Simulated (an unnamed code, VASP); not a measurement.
# Cross-check of H20C30S7 (amorphous polythiophene at 400 K) between VASP and the unnamed code, part 2 of 2

One calculation is typed for both programs; each brings its own data sets. How far apart do they land? Of the first pair: The cell is taken from a series of runs on this material, whose earlier steps may have relaxed, scaled, displaced or heated it; both programs get it as it stands.

VASP 6.6.1 and the unnamed code.

So far. Step 2 (VASP: single point, PBE with D3(BJ), pair 1): The run ends at a pressure of 2.27 GPa, with forces up to 4.4 eV/Å.

## Step 6: VASP: single point, PBE with D3(BJ), start cell, pair 2

Level of this step: PBE with D3(BJ); plane waves and PAW (C, S, H) (VASP).

The same cell, functional and mesh now go to VASP, with its own data sets.

INCAR reads:

```
SYSTEM = H20C30S7
PREC = Accurate
ENCUT = 520
EDIFF = 1E-06
NELM = 120
ISMEAR = 0
SIGMA = 0.01
LREAL = Auto
ALGO = Normal
GGA = PE
IVDW = 12
NBANDS = 272
LORBIT = 11
LWAVE = .FALSE.
LCHARG = .FALSE.
ISIF = 2
LASPH = .TRUE.
GGA_COMPAT = .FALSE.
EFERMI = MIDGAP
NCORE = 4
```

POSCAR reads:

```
H20C30S7
1.0
   11.0030900000     -0.9885300000      0.0726800000
   -0.9786400000     10.9935600000     -0.0719600000
    0.0719500000     -0.0719600000     11.7150200000
C S H
60 14 40
Direct
    0.9562088921      0.4621895917      0.3108370195
    0.9190433979      0.4739415445      0.1904229578
    0.8081767937      0.4901153975      0.1487774169
    0.8038230534      0.4918527638      0.0279275550
    0.9119835718      0.4768181431      0.9756217973
    0.9401687551      0.4672860238      0.8553629816
    0.8693822618      0.4046988764      0.7694682065
    0.9296757579      0.4099097111      0.6622377315
    0.0470594672      0.4762920511      0.6646129237
    0.1406667784      0.4936923982      0.5764823657
    0.2211915080      0.5993427646      0.5469177608
    0.3098433639      0.5781433793      0.4650426360
    0.2972441873      0.4562227713      0.4304837792
    0.3793369042      0.3952514279      0.3617895733
    0.3635684254      0.3310185987      0.2595126551
    0.4616735317      0.2706506906      0.2298008532
    0.5537761555      0.2876986101      0.3099998413
    0.6627383620      0.2349664348      0.3137971903
    0.7278762038      0.1923971770      0.2251590572
    0.8284193558      0.1425520398      0.2617706607
    0.8431700542      0.1472230129      0.3794626529
    0.9371552388      0.1096071749      0.4456223625
    0.9478697868      0.1025177217      0.5633269085
    0.0553981848      0.0634770449      0.5972197630
    0.1293004419      0.0404814044      0.5060781361
    0.2417681980      0.9938175190      0.5071902051
    0.2887138339      0.9308675370      0.5926324929
    0.4007937272      0.8952076291      0.5617309619
    0.4403773796      0.9289359114      0.4528408488
    0.5494063848      0.9026473188      0.3891434795
[... 78 atom lines left out ...]
    0.0840241052      0.7321514941      0.3083800753
    0.0587991271      0.7882197671      0.5296915220
    0.9626396234      0.7373793374      0.7341000843
    0.7517997310      0.6803713687      0.8341700415
    0.6655078595      0.5573523461      0.7547522722
    0.6241066839      0.7047438935      0.7545316437
```

KPOINTS reads:

```
Automatic mesh
0
Gamma
1 1 1
0 0 0
```

PAW data sets: C, S and H (PBE family, release 64).

Command:

```console
$ mpirun -np 16 vasp_gam
```

Numbers of over 12 decimals in the logs are rounded to 6 here.

The program printed:

```text
[... set-up lines as in an earlier step ...]
 entering main loop
       N       E                     dE             d eps       ncg     rms          rms(c)
DAV:   1     0.259751631842E+04    0.25975E+04   -0.18586E+05   552   0.124E+03
DAV:   2    -0.503987665163E+03   -0.31015E+04   -0.29418E+04   696   0.280E+02
DAV:   3    -0.807194870944E+03   -0.30321E+03   -0.29923E+03   680   0.885E+01
DAV:   4    -0.815623916526E+03   -0.84290E+01   -0.83896E+01   680   0.168E+01
[...]
DAV:  16    -0.739363615723E+03   -0.96804E-06   -0.48837E-05   680   0.164E-02    0.111E-02
DAV:  17    -0.739363614024E+03    0.16990E-05   -0.12154E-05   656   0.730E-03    0.119E-02
DAV:  18    -0.739363614061E+03   -0.37664E-07   -0.15865E-06   488   0.361E-03
   1 F= -.74994331E+03 E0= -.74994331E+03  d E =0.000000E+00
```

From OUTCAR (step 6):

```text
  FREE ENERGIE OF THE ION-ELECTRON SYSTEM (eV)
  ---------------------------------------------------
  free  energy   TOTEN  =      -749.9433092419 eV

  energy  without entropy=     -749.9433092419  energy(sigma->0) =     -749.94330924
```

The run ends at a pressure of 1.12 GPa, with forces up to 0.48 eV/Å.

## Step 7: Differences

Forces on 10 of the 114 atoms, those with the largest forces and the largest differences (eV/Å; atoms numbered as in POSCAR):

| atom | unnamed code x, y, z | VASP x, y, z |
| --- | --- | --- |
| C3 | -0.360, 0.084, -0.193 | -0.386, 0.089, -0.168 |
| C13 | -0.049, 0.140, -0.015 | -0.128, 0.059, 0.021 |
| C22 | -0.043, 0.003, 0.087 | 0.041, -0.028, 0.008 |
| C48 | -0.283, 0.050, 0.184 | -0.327, 0.031, 0.281 |
| C58 | 0.424, 0.117, -0.023 | 0.442, 0.119, 0.020 |
| C59 | -0.393, -0.100, -0.040 | -0.453, -0.104, -0.130 |
| S61 | 0.491, -0.124, -0.005 | 0.379, -0.099, -0.001 |
| S63 | -0.135, -0.049, 0.073 | -0.101, 0.066, 0.072 |
| S73 | -0.469, 0.116, 0.013 | -0.357, 0.087, -0.006 |
| S74 | -0.461, -0.108, 0.030 | -0.356, -0.086, 0.071 |

The forces differ by 41 meV/Å r.m.s., which is 32.1 % of the r.m.s. force of 0.129 eV/Å (both taken over all components).

## Step 8: unnamed code: relaxation, PBE with D3(BJ)

The two programs are compared at the cell with which this relaxation starts, whose forces are those of its first step. The cell compared in this pair holds 1419.70 Å³, against 1405.65 Å³ for the pair before.

The structure compared here is the start of the unnamed-code relaxation; VASP solves that cell, so the two are compared at the walk's first step.

input.yaml reads:

```yaml
crystal:
  lattice:
    - [11.10434, -0.87739, 0.07268]
    - [-0.87859, 10.98367, -0.07196]
    - [0.07196, -0.07123, 11.71502]
  atoms:
    - { symbol: C, position: [0.95621, 0.46219, 0.31084] }
    - { symbol: C, position: [0.91904, 0.47394, 0.19042] }
    - { symbol: C, position: [0.80818, 0.49012, 0.14878] }
    - { symbol: C, position: [0.80382, 0.49185, 0.02793] }
    - { symbol: C, position: [0.91198, 0.47682, 0.97562] }
    - { symbol: S, position: [0.01963, 0.46142, 0.07886] }
    - { symbol: C, position: [0.94017, 0.46729, 0.85536] }
    - { symbol: C, position: [0.86938, 0.4047, 0.76947] }
    - { symbol: C, position: [0.92968, 0.40991, 0.66224] }
    - { symbol: C, position: [0.04706, 0.47629, 0.66461] }
    - { symbol: S, position: [0.08146, 0.53516, 0.801] }
    - { symbol: C, position: [0.14067, 0.49369, 0.57648] }
    - { symbol: C, position: [0.22119, 0.59934, 0.54692] }
    - { symbol: C, position: [0.30984, 0.57814, 0.46504] }
    - { symbol: C, position: [0.29724, 0.45622, 0.43048] }
    - { symbol: S, position: [0.17592, 0.36731, 0.50208] }
    - { symbol: C, position: [0.37934, 0.39525, 0.36179] }
    - { symbol: C, position: [0.36357, 0.33102, 0.25951] }
    - { symbol: C, position: [0.46167, 0.27065, 0.2298] }
    - { symbol: C, position: [0.55378, 0.2877, 0.31] }
    - { symbol: S, position: [0.51909, 0.38243, 0.42054] }
    - { symbol: C, position: [0.66274, 0.23497, 0.3138] }
    - { symbol: C, position: [0.72788, 0.1924, 0.22516] }
    - { symbol: C, position: [0.82842, 0.14255, 0.26177] }
    - { symbol: C, position: [0.84317, 0.14722, 0.37946] }
    - { symbol: S, position: [0.72819, 0.21233, 0.44442] }
    - { symbol: C, position: [0.93716, 0.10961, 0.44562] }
    - { symbol: C, position: [0.94787, 0.10252, 0.56333] }
    - { symbol: C, position: [0.0554, 0.06348, 0.59722] }
    - { symbol: C, position: [0.1293, 0.04048, 0.50608] }
[... 78 atom lines left out ...]
    - { symbol: H, position: [0.08402, 0.73215, 0.30838] }
    - { symbol: H, position: [0.0588, 0.78822, 0.52969] }
    - { symbol: H, position: [0.96264, 0.73738, 0.7341] }
    - { symbol: H, position: [0.7518, 0.68037, 0.83417] }
    - { symbol: H, position: [0.66551, 0.55735, 0.75475] }
    - { symbol: H, position: [0.62411, 0.70474, 0.75453] }
kpoints:
  mp_grid: { grid: [1, 1, 1] }
hamiltonian:
  xc: pbe
  dispersion: d3bj
scf:
  occupations: { method: fixed }
output:
  forces: true
  eigenvalues: true
  stress: true
relax:
  f_tol: 0.05
  max_steps: 70
```

Command:

```console
$ dft run input.yaml --threads 4 --pin off --max-ram 8192MiB --backend cpu --events-out ev --progress --plain --runs-dir out
```

The program printed:

```text
[...]
Crystal: 114 atoms, lattice volume = 1419.703 Å³
Basis set: ecut = 420 eV, 27739 PW (Γ), exchange–correlation on 150×150×160 points (8 copies of the dense FFT grid, shifted against one another)
Bands: 296, of which v1, the nominal top of the filled ones, is band 182 counted from 1 (181 counted from 0)
Symmetry: 1 space group operations
[...]
k-points: 1
[...]
- { symbol: S, position: [0.788150, 0.803629, 0.256151] }
[...]
- { symbol: C, position: [0.962498, 0.755294, 0.547039] }
    - { symbol: C, position: [0.909613, 0.730636, 0.656423] }
    - { symbol: C, position: [0.786037, 0.691333, 0.655199] }
    - { symbol: S, position: [0.734642, 0.682591, 0.515608] }
    - { symbol: C, position: [0.701734, 0.656578, 0.753443] }
[...]
- { symbol: H, position: [0.960566, 0.741236, 0.735415] }
    - { symbol: H, position: [0.749887, 0.681235, 0.833543] }
    - { symbol: H, position: [0.667758, 0.557339, 0.754179] }
    - { symbol: H, position: [0.622045, 0.703905, 0.752255] }
```

The job ended after 46 s (4 threads of Intel Xeon Platinum 8223CL at 3.00GHz (Skylake/Cascade Lake), shared host; peak memory 1.6 GiB).

## Step 9: VASP: single point, PBE with D3(BJ), start cell, pair 3

The same cell, functional and mesh now go to VASP, with its own data sets.

INCAR is that of step 6.

POSCAR reads:

```
H20C30S7
1.0
   11.1043400000     -0.8773900000      0.0726800000
   -0.8785900000     10.9836700000     -0.0719600000
    0.0719600000     -0.0712300000     11.7150200000
C S H
60 14 40
Direct
    0.9562121875      0.4621872225      0.3108369845
    0.9190368329      0.4739415475      0.1904229986
    0.8081800560      0.4901172845      0.1487774083
    0.8038233560      0.4918534383      0.0279275573
    0.9119790315      0.4768219390      0.9756218488
    0.9401730989      0.4672869796      0.8553629606
    0.8693803257      0.4047003256      0.7694682274
    0.9296808288      0.4099143415      0.6622377284
    0.0470572175      0.4762914319      0.6646129339
    0.1406714956      0.4936862267      0.5764822985
    0.2211942498      0.5993379783      0.5469177144
    0.3098411757      0.5781379570      0.4650426163
    0.2972398008      0.4562189677      0.4304837831
    0.3793407515      0.3952504082      0.3617895431
    0.3635653330      0.3310162882      0.2595126601
    0.4616712245      0.2706503775      0.2298008656
    0.5537798359      0.2876963871      0.3099998048
    0.6627373877      0.2349698172      0.3137972171
    0.7278811274      0.1924014197      0.2251590527
    0.8284242001      0.1425477121      0.2617706041
    0.8431694293      0.1472201504      0.3794626392
    0.9371591033      0.1096077818      0.4456223423
    0.9478670827      0.1025226430      0.5633269555
    0.0554015264      0.0634804859      0.5972197634
    0.1292959054      0.0404774434      0.5060781399
    0.2417667057      0.9938163518      0.5071902071
    0.2887072524      0.9308657371      0.5926325226
    0.4007890543      0.8952071946      0.5617309882
    0.4403835668      0.9289375946      0.4528408207
    0.5494115884      0.9026461029      0.3891434397
[... 78 atom lines left out ...]
    0.0840182970      0.7321489746      0.3083800958
    0.0587971166      0.7882172288      0.5296915189
    0.9626439843      0.7373768651      0.7341000420
    0.7517995474      0.6803681589      0.8341700229
    0.6655120662      0.5573523817      0.7547522463
    0.6241056416      0.7047397943      0.7545316250
```

KPOINTS is that of step 6.

Command:

```console
$ mpirun -np 16 vasp_gam
```

The program printed:

```text
[... set-up lines as in an earlier step ...]
 entering main loop
       N       E                     dE             d eps       ncg     rms          rms(c)
DAV:   1     0.261093136051E+04    0.26109E+04   -0.18525E+05   552   0.123E+03
DAV:   2    -0.501475869068E+03   -0.31124E+04   -0.29484E+04   704   0.279E+02
DAV:   3    -0.806788854954E+03   -0.30531E+03   -0.30167E+03   680   0.890E+01
DAV:   4    -0.815307581826E+03   -0.85187E+01   -0.84775E+01   688   0.169E+01
[...]
DAV:  15    -0.739431596025E+03    0.57645E-05   -0.66592E-05   640   0.236E-02    0.163E-02
DAV:  16    -0.739431595920E+03    0.10496E-06   -0.39690E-05   664   0.151E-02    0.128E-02
DAV:  17    -0.739431595251E+03    0.66967E-06   -0.84619E-06   648   0.605E-03
   1 F= -.74990922E+03 E0= -.74990922E+03  d E =0.000000E+00
```

Parts of OUTCAR (step 9):

```text
  FREE ENERGIE OF THE ION-ELECTRON SYSTEM (eV)
  ---------------------------------------------------
  free  energy   TOTEN  =      -749.9092232746 eV

  energy  without entropy=     -749.9092232746  energy(sigma->0) =     -749.90922327
```

The run ends at a pressure of 0.68 GPa, with forces up to 0.51 eV/Å.

## Step 10: Differences

Forces on 10 of the 114 atoms, those with the largest forces and the largest differences (eV/Å; atoms numbered as in POSCAR):

| atom | unnamed code x, y, z | VASP x, y, z |
| --- | --- | --- |
| C10 | 0.121, 0.403, 0.004 | 0.127, 0.300, -0.045 |
| C11 | -0.321, -0.221, 0.232 | -0.342, -0.186, 0.261 |
| C15 | -0.244, 0.190, 0.127 | -0.280, 0.196, 0.116 |
| C16 | 0.294, -0.157, -0.041 | 0.304, -0.181, -0.075 |
| C21 | 0.033, -0.029, -0.095 | -0.049, 0.013, -0.020 |
| C46 | 0.205, -0.260, 0.035 | 0.219, -0.283, 0.003 |
| S62 | -0.327, -0.240, -0.012 | -0.410, -0.294, -0.056 |
| S63 | 0.300, 0.186, -0.237 | 0.327, 0.296, -0.232 |
| S67 | -0.244, 0.126, -0.007 | -0.236, 0.072, 0.098 |
| S73 | -0.237, 0.092, -0.150 | -0.124, 0.065, -0.165 |

The forces differ by 41 meV/Å r.m.s., which is 31.4 % of the r.m.s. force of 0.131 eV/Å (both taken over all components).

## Step 11: Outcome

```
r.m.s. force difference (single point, PBE with D3(BJ), pair 1)             : 4.2 % of the r.m.s. force
r.m.s. force difference (single point, PBE with D3(BJ), start cell, pair 2) : 41 meV/Å
r.m.s. force difference (single point, PBE with D3(BJ), start cell, pair 3) : 41 meV/Å
```

**Reading.** The r.m.s. force difference is 41 meV/Å (single point, PBE with D3(BJ), start cell, pair 2), beyond the 12 meV/Å picked in this series as the mark of a large difference. What causes the difference of the single point, PBE with D3(BJ), pair 1 pair stays open here. What causes the difference of the single point, PBE with D3(BJ), start cell, pair 2 pair stays open here. What causes the difference of the single point, PBE with D3(BJ), start cell, pair 3 pair stays open here. 8 further pairs of this series are not shown here. How closely two codes agree says nothing of how well the functional describes the real material.

[Lines on the potential files, build, host, timing and source positions are cut from VASP's logs without a mark.]

[Logs are printed without paths, hosts, clocks, repeated set-up lines and the standing remarks that a program may print on its own settings, such as how far it seeks lower states.]

[Hosts, paths, dates, database ids (printed as entryN), source tags and the programs' standing remarks are cut or masked in the printed files.]

[VASP runs that did not converge can be left out without a line of their own.]
